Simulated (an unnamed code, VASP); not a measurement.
# SiC (SiC (10-10), 3 units): VASP beside the unnamed code

Wanted: the spread between two codes on one cell, functional and k mesh. The cell is taken from a series of runs on this material, whose earlier steps may have relaxed, scaled, displaced or heated it; both programs get it as it stands.

Program: the unnamed code. Level of theory: plane waves, with VASP 6.6.1 beside it; single point at r2SCAN. Results are calculated unless marked as measured.

### Step 1. The structure

The cell holds 12 atoms: 6 Si and 6 C. Its edges and angles: a = 3.080 Å, b = 5.050 Å, c = 24.224 Å, α = 90.0°, β = 90.0°, γ = 90.0°. It derives from SiC (wurtzite SiC). Vacuum lies along c.

Structure file:

```
Si C
1.0
     3.08000    0.00000    0.00000
     0.00000    5.05000    0.00000
     0.00000    0.00000   24.22384
Si C
6 6
Cartesian
  0.0000 0.1185 9.2574
  1.5400 2.4836 9.8157
  1.5400 0.0150 11.6970
  0.0000 2.5400 12.5269
  0.0000 5.0086 14.4082
  1.5400 2.6435 14.9664
  0.0000 1.8386 9.1034
  1.5400 4.3701 9.8484
  1.5400 1.9054 11.6811
  0.0000 4.4304 12.5427
  0.0000 1.8451 14.3755
  1.5400 4.3636 15.1205
```

### Step 2. VASP: single point, r2SCAN

With cell and atoms fixed, the geometry can't cause a difference; cores, projectors, grids and the points listed under the comparison can.

Lines of VASP's logs that name or quote its potential files are left out.

File INCAR:

```
SYSTEM = SiC
PREC = Accurate
ENCUT = 580
EDIFF = 1E-06
NELM = 120
ISMEAR = 0
SIGMA = 0.01
LREAL = .FALSE.
ALGO = Normal
METAGGA = R2SCAN
LASPH = .TRUE.
NBANDS = 36
LORBIT = 11
LWAVE = .FALSE.
LCHARG = .FALSE.
ISIF = 2
LDIPOL = .TRUE.
IDIPOL = 3
DIPOL = 0.5 0.5 0.5
LVHAR = .TRUE.
GGA_COMPAT = .FALSE.
EFERMI = MIDGAP
NELMDL = -8
LMIXTAU = .TRUE.
KPAR = 4
```

File POSCAR:

```
SiC
1.0
    3.0800000000      0.0000000000      0.0000000000
    0.0000000000      5.0500000000      0.0000000000
    0.0000000000      0.0000000000     24.2238359019
Si C
6 6
Direct
    0.0000000000      0.0234714114      0.3821627753
    0.5000000000      0.4917990300      0.4052077098
    0.5000000000      0.0029673197      0.4828700249
    0.0000000000      0.5029673196      0.5171299666
    0.0000000000      0.9917990300      0.5947922818
    0.5000000000      0.5234714114      0.6178372162
    0.0000000000      0.3640845023      0.3758023637
    0.5000000000      0.8653647348      0.4065570732
    0.5000000000      0.3773130019      0.4822164692
    0.0000000000      0.8773130019      0.5177835224
    0.0000000000      0.3653647347      0.5934429183
    0.5000000000      0.8640845024      0.6241976278
```

File KPOINTS:

```
Automatic mesh
0
Gamma
8 6 1
0 0 0
```

The projector-augmented-wave data sets are Si and C (PBE family, release 64).

Run with:

```console
> mpirun -np 4 vasp_std
```

Numbers of over 12 decimals in the logs are rounded to 6 here.

What it wrote:

```text
[banner, memory and clock lines left out]
running    4 mpi-ranks, on    1 nodes
 distrk:  each k-point on    1 cores,    4 groups
 distr:  one band on    1 cores,    1 groups

 POSCAR found type information on POSCAR SiC
 POSCAR found :  2 types and      12 ions
|                                                                             |
|               ----> ADVICE to this user running VASP <----                  |
|                                                                             |
|     You enforced a specific xc type in the INCAR file but a different       |
|     [... a line on the potential file left out ...]
|     I HOPE YOU KNOW WHAT YOU ARE DOING!                                     |
|                                                                             |

 LDA part: xc-table for (None), standard interpolation
 POSCAR, INCAR and KPOINTS ok, starting setup
 FFT: planning ... GRIDC
 FFT: planning ... GRID_SOFT
 FFT: planning ... GRID
 WAVECAR not read
 entering main loop
       N       E                     dE             d eps       ncg     rms          rms(c)
DAV:   1     0.304244945129E+03    0.30424E+03   -0.19434E+04  1440   0.115E+03
DAV:   2    -0.821101073889E+02   -0.38636E+03   -0.36555E+03  2044   0.236E+02
DAV:   3    -0.129365848274E+03   -0.47256E+02   -0.46505E+02  1844   0.818E+01
DAV:   4    -0.131599899122E+03   -0.22341E+01   -0.22264E+01  1920   0.208E+01
DAV:   5    -0.131698904706E+03   -0.99006E-01   -0.98927E-01  2012   0.413E+00
DAV:   6    -0.131703741912E+03   -0.48372E-02   -0.48362E-02  2024   0.882E-01
DAV:   7    -0.131703940420E+03   -0.19851E-03   -0.19849E-03  2084   0.163E-01
DAV:   8    -0.131703948335E+03   -0.79153E-05   -0.79150E-05  1968   0.296E-02    0.235E+01
DAV:   9    -0.117976972942E+03    0.13727E+02   -0.36121E+01  1712   0.236E+01    0.128E+01
DAV:  10    -0.114733812439E+03    0.32432E+01   -0.27623E+00  1896   0.787E+00    0.542E+00
DAV:  11    -0.118470617954E+03   -0.37368E+01   -0.12742E+00  1812   0.624E+00    0.341E+00
DAV:  12    -0.116995428514E+03    0.14752E+01   -0.32516E-01  1784   0.340E+00    0.152E+00
DAV:  13    -0.116423417194E+03    0.57201E+00   -0.59016E-02  1792   0.175E+00    0.924E-01
DAV:  14    -0.114764765582E+03    0.16587E+01   -0.10033E-01  1724   0.199E+00    0.201E-01
[...]
DAV:  59    -0.110924964975E+03   -0.15073E-02   -0.94549E-04  1440   0.257E-01    0.493E-02
DAV:  60    -0.110924961937E+03    0.30388E-05   -0.11221E-05  1864   0.236E-02    0.490E-02
DAV:  61    -0.110924874554E+03    0.87382E-04   -0.32209E-06  1444   0.163E-02    0.496E-02
DAV:  62    -0.110924817301E+03    0.57254E-04   -0.34105E-06  1372   0.141E-02    0.509E-02
DAV:  63    -0.110922906053E+03    0.19112E-02   -0.14101E-03  1440   0.320E-01    0.502E-02
DAV:  64    -0.110920793547E+03    0.21125E-02   -0.29192E-03  1440   0.335E-01    0.479E-02
DAV:  65    -0.110921175637E+03   -0.38209E-03   -0.57729E-04  1440   0.180E-01    0.502E-02
DAV:  66    -0.110921175866E+03   -0.22916E-06   -0.62087E-06  1812   0.112E-02
   1 F= -.11092118E+03 E0= -.11092118E+03  d E =0.000000E+00
```

Hardware: 4 MPI ranks of AMD EPYC 7R43 (Zen 3), shared host.

OUTCAR, selected parts (step 2):

```text
ion  position               nearest neighbor table
   1  0.000  0.023  0.382-   7 1.73   8 1.83   8 1.83   2 2.88   2 2.88   3 2.89   3 2.89   2 3.15
                             2 3.15
   2  0.500  0.492  0.405-   7 1.82   7 1.82   8 1.89   9 1.95   1 2.88   1 2.88   3 3.10   4 3.12
                             4 3.12   1 3.15   1 3.15
   3  0.500  0.003  0.483-  10 1.87  10 1.87   9 1.89   8 1.97   1 2.89   1 2.89   4 3.07   4 3.07
                             4 3.07   4 3.07   2 3.10   5 3.12   5 3.12
   4  0.000  0.503  0.517-   9 1.87   9 1.87  10 1.89  11 1.97   6 2.89   6 2.89   3 3.07   3 3.07
                             3 3.07   3 3.07   5 3.10   2 3.12   2 3.12
   5  0.000  0.992  0.595-  12 1.82  12 1.82  11 1.89  10 1.95   6 2.88   6 2.88   4 3.10   3 3.12
                             3 3.12   6 3.15   6 3.15
   6  0.500  0.523  0.618-  12 1.73  11 1.83  11 1.83   5 2.88   5 2.88   4 2.89   4 2.89   5 3.15
                             5 3.15
   7  0.000  0.364  0.376-   1 1.73   2 1.82   2 1.82
   8  0.500  0.865  0.407-   1 1.83   1 1.83   2 1.89   3 1.97
   9  0.500  0.377  0.482-   4 1.87   4 1.87   3 1.89   2 1.95
  10  0.000  0.877  0.518-   3 1.87   3 1.87   4 1.89   5 1.95
  11  0.000  0.365  0.593-   6 1.83   6 1.83   5 1.89   4 1.97
  12  0.500  0.864  0.624-   6 1.73   5 1.82   5 1.82

  LATTYP: Found a simple orthorhombic cell.
 ALAT       =     3.0800000000
 B/A-ratio  =     1.6396103896
 C/A-ratio  =     7.8648817863

 Subroutine GETGRP returns: Found  4 space group operations
 (whereof  2 operations were pure point group operations)

The static configuration has the point symmetry C_1h.
 The point group associated with its full space group is C_2v.

 Found     20 irreducible k-points:

   k-points           NKPTS =     20   k-points in BZ     NKDIM =     20   number of bands    NBANDS=     36

   dimension x,y,z NGX =    24 NGY =   40 NGZ =  192
   dimension x,y,z NGXF=    48 NGYF=   80 NGZF=  384

   ENCUT  =  580.0 eV  42.63 Ry    6.53 a.u.   6.05  9.92 47.57*2*pi/ulx,y,z

   NELECT =      48.0000    total number of electrons

 k-points in reciprocal lattice and weights: Automatic mesh
   0.00000000  0.00000000  0.00000000       0.021
   0.12500000  0.00000000  0.00000000       0.042
   0.25000000  0.00000000  0.00000000       0.042
   0.37500000  0.00000000  0.00000000       0.042
   0.50000000  0.00000000  0.00000000       0.021
   0.00000000  0.16666667  0.00000000       0.042
   0.12500000  0.16666667  0.00000000       0.083
   0.25000000  0.16666667  0.00000000       0.083
   0.37500000  0.16666667  0.00000000       0.083
[...]
0.37500000  0.50000000  0.00000000       0.042
   0.50000000  0.50000000  0.00000000       0.021

 dipolmoment           0.000000      0.000000      0.000005 electrons x Angstroem

 average (electrostatic) potential at core
       1 -92.8486       2 -92.3335       3 -92.8372       4 -92.8372       5 -92.3335
       6 -92.8485       7 -55.5217       8 -56.5732       9 -56.0211      10 -56.0210
      11 -56.5732      12 -55.5216

 E-fermi :  -0.1751

 k-point     1 :       0.0000    0.0000    0.0000
  band No.  band energies     occupation
    ...
     20      -2.1174      2.00000
     21      -1.8422      2.00000
     22      -1.7570      2.00000
     23      -1.4630      2.00000
     24      -1.0162      2.00000
     25       1.6844      0.00000
     26       1.9473      0.00000
     27       2.4483      0.00000
     28       3.0954      0.00000
     29       3.8822      0.00000
    ...

 k-point     2 :       0.1250    0.0000    0.0000
  band No.  band energies     occupation
    ...
     20      -2.5187      2.00000
     21      -2.3042      2.00000
     22      -1.9993      2.00000
     23      -1.7075      2.00000
     24      -0.9953      2.00000
     25       1.8943      0.00000
     26       2.2460      0.00000
     27       2.7910      0.00000
     28       3.4490      0.00000
     29       4.6024      0.00000
    ...

 k-point     3 :       0.2500    0.0000    0.0000
  band No.  band energies     occupation
    ...
     20      -3.2889      2.00000
     21      -2.6939      2.00000
     22      -2.4535      2.00000
     23      -1.6251      2.00000
     24      -1.4065      2.00000
     25       1.8242      0.00000
     26       1.9196      0.00000
     27       2.5346      0.00000
     28       3.9985      0.00000
     29       4.5408      0.00000
    ...

  Total        4.0416891      3.2855269     -0.1129988      0.0000000      0.0000000      0.0000000
  in kB       17.1865408     13.9711001     -0.4805068      0.0000000      0.0000000      0.0000000
  external PRESSURE =      10.2257113 kB  Pullay stress =       0.0000000 kB

  energy-cutoff  :      580.00
  volume of cell :      376.78
      direct lattice vectors                 reciprocal lattice vectors
     3.080000000  0.000000000  0.000000000     0.324675325  0.000000000  0.000000000
     0.000000000  5.050000000  0.000000000     0.000000000  0.198019802  0.000000000
     0.000000000  0.000000000 24.223835902     0.000000000  0.000000000  0.041281653

 POSITION                                       TOTAL-FORCE (eV/Angst)
 -----------------------------------------------------------------------------------
      0.00000      0.11853      9.25745         0.000000     -0.002237      0.021604
      1.54000      2.48359      9.81569         0.000000      0.008073     -0.016975
      1.54000      0.01498     11.69696         0.000000      0.000445      0.001463
      0.00000      2.53998     12.52687         0.000000      0.000445     -0.001463
      0.00000      5.00859     14.40815         0.000000      0.008073      0.016975
      1.54000      2.64353     14.96639         0.000000     -0.002237     -0.021604
      0.00000      1.83863      9.10337         0.000000      0.005035      0.008354
      1.54000      4.37009      9.84837         0.000000     -0.010162     -0.008033
      1.54000      1.90543     11.68113         0.000000     -0.001154      0.002287
      0.00000      4.43043     12.54270         0.000000     -0.001154     -0.002287
      0.00000      1.84509     14.37546         0.000000     -0.010162      0.008033
      1.54000      4.36363     15.12046         0.000000      0.005035     -0.008354
 -----------------------------------------------------------------------------------
    total drift:                                0.000000      0.000019      0.000585

  FREE ENERGIE OF THE ION-ELECTRON SYSTEM (eV)
  ---------------------------------------------------
  free  energy   TOTEN  =      -110.9211758657 eV

  energy  without entropy=     -110.9211758657  energy(sigma->0) =     -110.92117587

 vacuum level on the upper side and lower side of the slab         4.561         4.561

 total charge
# of ion       s       p       d       tot
------------------------------------------
    1        0.745   0.998   0.000   1.743
    2        0.702   0.982   0.000   1.684
    3        0.708   0.964   0.000   1.671
    4        0.708   0.964   0.000   1.671
    5        0.702   0.982   0.000   1.684
    6        0.745   0.998   0.000   1.743
    7        0.869   1.691   0.000   2.560
    8        0.859   1.703   0.000   2.561
    9        0.854   1.700   0.000   2.554
   10        0.854   1.700   0.000   2.554
   11        0.859   1.703   0.000   2.561
   12        0.869   1.691   0.000   2.560
--------------------------------------------------
tot          9.471  16.075   0.000  25.546

[... 3 further parts left out ...]
```

[end of part 1 of 2]

[Lines on the potential files, build, host, timing and source positions are cut from VASP's logs without a mark.]

[Logs are printed without paths, hosts, clocks, repeated set-up lines and the standing remarks that a program may print on its own settings, such as how far it seeks lower states.]

[Hosts, paths, dates, database ids (printed as entryN), source tags and the programs' standing remarks are cut or masked in the printed files.]
